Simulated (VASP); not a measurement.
Here is the system:

```yaml
crystal:
  lattice:
    - [0.00000, 2.22328, 2.15853]
    - [2.15853, 0.00000, 2.15853]
    - [2.15853, 2.22328, 0.00000]
  atoms:
    - { symbol: Be, position: [0.25000, 0.25000, 0.25000] }
    - { symbol: Be, position: [0.75000, 0.75000, 0.75000] }
    - { symbol: C, position: [0.00000, 0.00000, 0.00000] }
```

Computed with PBEsol GGA, VASP's PBE PAW potentials (set 64) (plane waves; VASP 6.6.1). Settings: 600 eV cut-off, 8×8×8 Γ-centred mesh, Gaussian smearing of 0.050 eV, potentials Be C.

Problem. Predict the energy per atom (σ→0), pressure.

Solution. 
```json
{
 "energy per atom (σ→0)": "-6.127 eV/atom",
 "pressure": "-6.02 GPa"
}
```

Total energies compare only between runs with the same potentials, cut-off and functional.

The compound is Be2C in the antifluorite structure. This cell was strained or had an atom moved on purpose.
